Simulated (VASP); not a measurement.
Calculation: PBE GGA, VASP's PBE PAW potentials (set 64) (plane waves; VASP 6.6.1).

VASP input:

### INCAR
```
NELM = 100   # most electronic steps
LCHARG = F
LREAL = F   # projection in real space or not
ISMEAR = -1   # Fermi-Dirac
SYSTEM = Nd
ENCUT = 300   # plane-wave cut-off (eV)
GGA = PE   # PBE
LORBIT = 11   # lm-projected
EDIFF = 1E-6   # SCF stop (eV)
LWAVE = F
SIGMA = 0.3
ALGO = Normal   # blocked Davidson
LASPH = T   # aspherical one-centre terms
PREC = Accurate
ISIF = 2   # forces and stress, cell fixed
LMAXMIX = 6   # l cut-off of mixed one-centre charges
ISPIN = 2   # spin-polarised
```

POSCAR:
```
Nd
1
    3.7742540000     0.0000000000     0.0000000000
   -1.8871270000     3.2686000000     0.0000000000
    0.0000000000     0.0000000000    12.1050770000
Nd
4
Direct
  0.0000000000   0.0000000000   0.0000000000
  0.0000000000   0.0000000000   0.5000000000
  0.3333330000   0.6666670000   0.2500000000
  0.6666670000   0.3333330000   0.7500000000
```

### KPOINTS
```
Automatic mesh
0
Gamma
8 8 3
0 0 0
```

POTCAR, in this order: Nd (PBE.64 set). Program: vasp_std. The INCAR's line for the spin-polarised start is left out here.

The run wrote:

**OSZICAR**
```
...
DAV:  12    -0.338998975260E+02    0.12661E+02   -0.13855E+01  5488   0.288E+01    0.483E+01
DAV:  13    -0.286205739913E+02    0.52793E+01   -0.45142E+00  6200   0.148E+01    0.415E+01
DAV:  14    -0.276987359061E+02    0.92184E+00   -0.17666E+00  6217   0.707E+00    0.364E+01
DAV:  15    -0.257428069223E+02    0.19559E+01   -0.19656E+01  5688   0.143E+01    0.246E+01
DAV:  16    -0.271470496376E+02   -0.14042E+01   -0.14122E+01  5800   0.257E+01    0.166E+01
DAV:  17    -0.294682804602E+02   -0.23212E+01   -0.13320E+01  6200   0.118E+01    0.370E+01
DAV:  18    -0.287539032284E+02    0.71438E+00   -0.44859E+00  5499   0.814E+00    0.384E+01
DAV:  19    -0.275203489174E+02    0.12336E+01   -0.13397E+00  5992   0.658E+00    0.343E+01
DAV:  20    -0.274500909886E+02    0.70258E-01   -0.31183E-01  6152   0.258E+00    0.338E+01
DAV:  21    -0.269746304768E+02    0.47546E+00   -0.39270E-01  5776   0.283E+00    0.297E+01
DAV:  22    -0.269701291343E+02    0.45013E-02   -0.13498E-01  6065   0.135E+00    0.296E+01
DAV:  23    -0.269888567699E+02   -0.18728E-01   -0.77376E-02  6120   0.761E-01    0.289E+01
DAV:  24    -0.270540417047E+02   -0.65185E-01   -0.63209E-02  5881   0.860E-01    0.289E+01
DAV:  25    -0.264790670988E+02    0.57497E+00   -0.18863E+00  5832   0.619E+00    0.147E+01
DAV:  26    -0.265721171976E+02   -0.93050E-01   -0.69779E-01  6122   0.412E+00    0.126E+01
DAV:  27    -0.267976923782E+02   -0.22558E+00   -0.46437E-01  5856   0.242E+00    0.127E+01
DAV:  28    -0.267938882360E+02    0.38041E-02   -0.11551E+00  5801   0.400E+00    0.101E+01
DAV:  29    -0.268579171175E+02   -0.64029E-01   -0.73295E-01  6097   0.227E+00    0.106E+01
DAV:  30    -0.271536758803E+02   -0.29576E+00   -0.29257E+00  5200   0.644E+00    0.240E+01
DAV:  31    -0.269808384531E+02    0.17284E+00   -0.97891E-01  5632   0.427E+00    0.237E+01
DAV:  32    -0.270009326964E+02   -0.20094E-01   -0.39668E-01  6193   0.270E+00    0.216E+01
DAV:  33    -0.269156408171E+02    0.85292E-01   -0.17580E-01  6028   0.129E+00    0.215E+01
DAV:  34    -0.269633384677E+02   -0.47698E-01   -0.11745E-01  5593   0.119E+00    0.199E+01
DAV:  35    -0.270049692449E+02   -0.41631E-01   -0.15068E-01  5920   0.191E+00    0.166E+01
DAV:  36    -0.271291589690E+02   -0.12419E+00   -0.18569E-01  5856   0.213E+00    0.123E+01
DAV:  37    -0.272879470055E+02   -0.15879E+00   -0.29774E-01  5896   0.253E+00    0.875E+00
DAV:  38    -0.273951366284E+02   -0.10719E+00   -0.21892E-01  5941   0.251E+00    0.927E+00
DAV:  39    -0.275204957543E+02   -0.12536E+00   -0.23602E-01  6080   0.245E+00    0.113E+01
DAV:  40    -0.275189349365E+02    0.15608E-02   -0.14350E-01  6035   0.143E+00    0.110E+01
DAV:  41    -0.276140799667E+02   -0.95145E-01   -0.16945E-01  5976   0.129E+00    0.110E+01
DAV:  42    -0.276036678459E+02    0.10412E-01   -0.19752E-01  5776   0.205E+00    0.841E+00
DAV:  43    -0.276130001470E+02   -0.93323E-02   -0.23809E-01  5816   0.202E+00    0.551E+00
DAV:  44    -0.276359113350E+02   -0.22911E-01   -0.17594E-01  6057   0.132E+00    0.498E+00
DAV:  45    -0.276504280924E+02   -0.14517E-01   -0.11788E-01  6016   0.720E-01    0.495E+00
DAV:  46    -0.276378084965E+02    0.12620E-01   -0.11416E-01  5505   0.137E+00    0.351E+00
DAV:  47    -0.276375767122E+02    0.23178E-03   -0.91678E-02  6136   0.110E+00    0.243E+00
DAV:  48    -0.276430649881E+02   -0.54883E-02   -0.57151E-02  5993   0.524E-01    0.222E+00
DAV:  49    -0.276445264260E+02   -0.14614E-02   -0.45571E-02  6088   0.492E-01    0.172E+00
DAV:  50    -0.276475891463E+02   -0.30627E-02   -0.33632E-02  6065   0.340E-01    0.153E+00
DAV:  51    -0.276432250087E+02    0.43641E-02   -0.28086E-02  5792   0.462E-01    0.118E+00
DAV:  52    -0.276459073721E+02   -0.26824E-02   -0.20741E-02  5976   0.239E-01    0.114E+00
DAV:  53    -0.276464347073E+02   -0.52734E-03   -0.21264E-02  5904   0.340E-01    0.957E-01
DAV:  54    -0.276461860412E+02    0.24867E-03   -0.19126E-02  6064   0.414E-01    0.105E+00
DAV:  55    -0.276519517602E+02   -0.57657E-02   -0.17454E-02  6240   0.304E-01    0.103E+00
DAV:  56    -0.276553388823E+02   -0.33871E-02   -0.53601E-02  5118   0.220E+00    0.210E+00
DAV:  57    -0.276557940204E+02   -0.45514E-03   -0.15042E-02  6017   0.588E-01    0.209E+00
DAV:  58    -0.276537639357E+02    0.20301E-02   -0.90537E-03  6218   0.278E-01    0.196E+00
DAV:  59    -0.276537151700E+02    0.48766E-04   -0.71620E-03  6136   0.138E-01    0.197E+00
DAV:  60    -0.276550217851E+02   -0.13066E-02   -0.78170E-03  5720   0.351E-01    0.170E+00
DAV:  61    -0.276443912531E+02    0.10631E-01   -0.15852E-02  5584   0.923E-01    0.120E+00
DAV:  62    -0.276487805375E+02   -0.43893E-02   -0.87496E-03  6020   0.430E-01    0.108E+00
DAV:  63    -0.276498039058E+02   -0.10234E-02   -0.65362E-03  6168   0.139E-01    0.105E+00
DAV:  64    -0.276492603330E+02    0.54357E-03   -0.58918E-03  5995   0.886E-02    0.108E+00
DAV:  65    -0.276549149795E+02   -0.56546E-02   -0.67681E-03  5808   0.209E-01    0.100E+00
DAV:  66    -0.276712286342E+02   -0.16314E-01   -0.19379E-02  5769   0.101E+00    0.159E+00
DAV:  67    -0.276750478138E+02   -0.38192E-02   -0.86165E-03  6088   0.490E-01    0.161E+00
DAV:  68    -0.276764678671E+02   -0.14201E-02   -0.87276E-03  6129   0.397E-01    0.201E+00
DAV:  69    -0.276734715968E+02    0.29963E-02   -0.10480E-02  6152   0.429E-01    0.209E+00
DAV:  70    -0.276726414723E+02    0.83012E-03   -0.89220E-03  6080   0.386E-01    0.174E+00
DAV:  71    -0.276743739345E+02   -0.17325E-02   -0.69697E-03  6240   0.245E-01    0.149E+00
DAV:  72    -0.276756823211E+02   -0.13084E-02   -0.67206E-03  6136   0.302E-01    0.117E+00
DAV:  73    -0.276776525746E+02   -0.19703E-02   -0.59893E-03  6000   0.255E-01    0.784E-01
DAV:  74    -0.276780763083E+02   -0.42373E-03   -0.51753E-03  6001   0.135E-01    0.672E-01
DAV:  75    -0.276786568424E+02   -0.58053E-03   -0.48903E-03  5720   0.884E-02    0.620E-01
DAV:  76    -0.276792736192E+02   -0.61678E-03   -0.40020E-03  5818   0.860E-02    0.531E-01
DAV:  77    -0.276796334813E+02   -0.35986E-03   -0.34738E-03  4672   0.697E-02    0.483E-01
DAV:  78    -0.276799839663E+02   -0.35048E-03   -0.31491E-03  4930   0.672E-02    0.405E-01
DAV:  79    -0.276803436856E+02   -0.35972E-03   -0.32199E-03  5920   0.117E-01    0.283E-01
DAV:  80    -0.276806649468E+02   -0.32126E-03   -0.28891E-03  5424   0.866E-02    0.219E-01
DAV:  81    -0.276809527182E+02   -0.28777E-03   -0.26075E-03  5488   0.836E-02    0.180E-01
DAV:  82    -0.276812073442E+02   -0.25463E-03   -0.23887E-03  4736   0.543E-02    0.172E-01
DAV:  83    -0.276814337152E+02   -0.22637E-03   -0.21943E-03  3880   0.346E-02    0.171E-01
DAV:  84    -0.276816428211E+02   -0.20911E-03   -0.20376E-03  3408   0.327E-02    0.173E-01
DAV:  85    -0.276818377714E+02   -0.19495E-03   -0.19274E-03  3072   0.295E-02    0.176E-01
DAV:  86    -0.276820275348E+02   -0.18976E-03   -0.18699E-03  3040   0.326E-02    0.182E-01
DAV:  87    -0.276822071442E+02   -0.17961E-03   -0.17917E-03  2640   0.291E-02    0.184E-01
DAV:  88    -0.276823700862E+02   -0.16294E-03   -0.16430E-03  2944   0.291E-02    0.188E-01
DAV:  89    -0.276825219707E+02   -0.15188E-03   -0.15473E-03  2496   0.261E-02    0.190E-01
DAV:  90    -0.276826755303E+02   -0.15356E-03   -0.15459E-03  2544   0.302E-02    0.197E-01
DAV:  91    -0.276828242217E+02   -0.14869E-03   -0.14965E-03  3552   0.405E-02    0.220E-01
DAV:  92    -0.276829538548E+02   -0.12963E-03   -0.13815E-03  3432   0.351E-02    0.233E-01
DAV:  93    -0.276830705546E+02   -0.11670E-03   -0.12405E-03  2656   0.298E-02    0.237E-01
DAV:  94    -0.276831826463E+02   -0.11209E-03   -0.11542E-03  2520   0.273E-02    0.242E-01
DAV:  95    -0.276832865077E+02   -0.10386E-03   -0.10907E-03  2568   0.268E-02    0.246E-01
DAV:  96    -0.276833973330E+02   -0.11083E-03   -0.11136E-03  2544   0.342E-02    0.259E-01
DAV:  97    -0.276834929317E+02   -0.95599E-04   -0.10633E-03  3496   0.326E-02    0.264E-01
DAV:  98    -0.276835802431E+02   -0.87311E-04   -0.92621E-04  2696   0.263E-02    0.266E-01
DAV:  99    -0.276836581041E+02   -0.77861E-04   -0.83392E-04  2472   0.233E-02    0.269E-01
DAV: 100    -0.276837412032E+02   -0.83099E-04   -0.88012E-04  2472   0.237E-02
   1 F= -.27683741E+02 E0= -.25857771E+02  d E =-.365194E+01  mag=    14.2932
```

### OUTCAR
```
------------------------ aborting loop EDIFF was not reached (unconverged)  ----------------------------
  FORCE on cell =-STRESS in cart. coord.  units (eV):
  Direction    XX          YY          ZZ          XY          YZ          ZX
  --------------------------------------------------------------------------------------
  Total       -1.8942928     -1.8942930     -1.6628843      0.0000000     -0.0000000      0.0000000
  in kB      -20.3234408    -20.3234428    -17.8407111      0.0000000     -0.0000000      0.0000000
  external PRESSURE =     -19.4958649 kB  Pullay stress =       0.0000000 kB
  volume of cell :      149.33
      direct lattice vectors                 reciprocal lattice vectors
     3.774254000  0.000000000  0.000000000     0.264953021  0.152970691  0.000000000
    -1.887127000  3.268600000  0.000000000     0.000000000  0.305941382  0.000000000
     0.000000000  0.000000000 12.105077000     0.000000000  0.000000000  0.082609966
 POSITION                                       TOTAL-FORCE (eV/Angst)
 -----------------------------------------------------------------------------------
      0.00000      0.00000      0.00000         0.000000      0.000000     -0.000000
      0.00000      0.00000      6.05254         0.000000      0.000000     -0.000000
     -0.00000      2.17907      3.02627        -0.000000      0.000000      0.000000
      1.88713      1.08953      9.07881         0.000000     -0.000000     -0.000000
 -----------------------------------------------------------------------------------
    total drift:                                0.000000     -0.000000      0.000000
  FREE ENERGIE OF THE ION-ELECTRON SYSTEM (eV)
  ---------------------------------------------------
  free  energy   TOTEN  =       -27.6837412032 eV

  energy  without entropy=      -24.0317998961  energy(sigma->0) =      -25.85777055

 total charge

# of ion       s       p       d       f       tot
--------------------------------------------------
    1        2.009   5.360   0.518   3.252  11.138
    2        2.009   5.360   0.518   3.252  11.138
    3        2.010   5.365   0.500   3.293  11.168
    4        2.010   5.365   0.500   3.293  11.168
--------------------------------------------------
tot          8.039  21.450   2.036  13.088  44.613

 magnetization (x)

# of ion       s       p       d       f       tot
--------------------------------------------------
    1       -0.011  -0.090   0.069   3.176   3.144
    2       -0.011  -0.090   0.069   3.176   3.144
    3       -0.011  -0.089   0.068   3.227   3.195
    4       -0.011  -0.089   0.068   3.227   3.195
--------------------------------------------------
tot         -0.044  -0.357   0.274  12.805  12.677
```
(Selected blocks of OUTCAR.)

### stdout
```
...
 -----------------------------------------------------------------------------
|                                                                             |
|           W    W    AA    RRRRR   N    N  II  N    N   GGGG   !!!           |
|           W    W   A  A   R    R  NN   N  II  NN   N  G    G  !!!           |
|           W    W  A    A  R    R  N N  N  II  N N  N  G       !!!           |
|           W WW W  AAAAAA  RRRRR   N  N N  II  N  N N  G  GGG   !            |
|           WW  WW  A    A  R   R   N   NN  II  N   NN  G    G                |
|           W    W  A    A  R    R  N    N  II  N    N   GGGG   !!!           |
|                                                                             |
|     The electronic self-consistency was not achieved in the given           |
|     number of steps (NELM). The forces and other quantities evaluated       |
|     might not be reliable so examine the results carefully. If you find     |
|     spurious results, we suggest increasing NELM, if you were close to      |
|     convergence or switching to a different ALGO or adjusting the           |
|     density mixing parameters otherwise.                                    |
|                                                                             |
 -----------------------------------------------------------------------------

 -----------------------------------------------------------------------------
|                                                                             |
|           W    W    AA    RRRRR   N    N  II  N    N   GGGG   !!!           |
|           W    W   A  A   R    R  NN   N  II  NN   N  G    G  !!!           |
|           W    W  A    A  R    R  N N  N  II  N N  N  G       !!!           |
|           W WW W  AAAAAA  RRRRR   N  N N  II  N  N N  G  GGG   !            |
|           WW  WW  A    A  R   R   N   NN  II  N   NN  G    G                |
|           W    W  A    A  R    R  N    N  II  N    N   GGGG   !!!           |
|                                                                             |
|     Your highest band is occupied at some k-points! Unless you are          |
|     performing a calculation for an insulator or semiconductor, without     |
|     unoccupied bands, you have included TOO FEW BANDS!! Please increase     |
|     the parameter NBANDS in file INCAR to ensure that the highest band      |
|     is unoccupied at all k-points. It is always recommended to include      |
|     a few unoccupied bands to accelerate the convergence of                 |
|     molecular-dynamics runs (even for insulators or semiconductors),        |
|     since the presence of unoccupied bands improves wavefunction            |
|     prediction and helps to suppress 'band-crossings'.                      |
|                                                                             |
 -----------------------------------------------------------------------------

   1 F= -.27683741E+02 E0= -.25857771E+02  d E =-.365194E+01  mag=    14.2932
```

Convergence was not reached.

At this cut-off the stress carries a Pulay error, which pulls relaxed volumes low.  The run started ferromagnetic, with 3 μB on each Nd; no other magnetic order was tried in it.

The structure comes from a computed database's Nd entry; how it stands against other phases isn't given here. The cell was not relaxed at this level. The run is one of a series of settings (SIGMA = 0.3, KPOINTS 8×8×3 Γ-centred mesh against the base run), some of them coarse on purpose. VASP warned that the highest band is occupied, so more bands are needed.
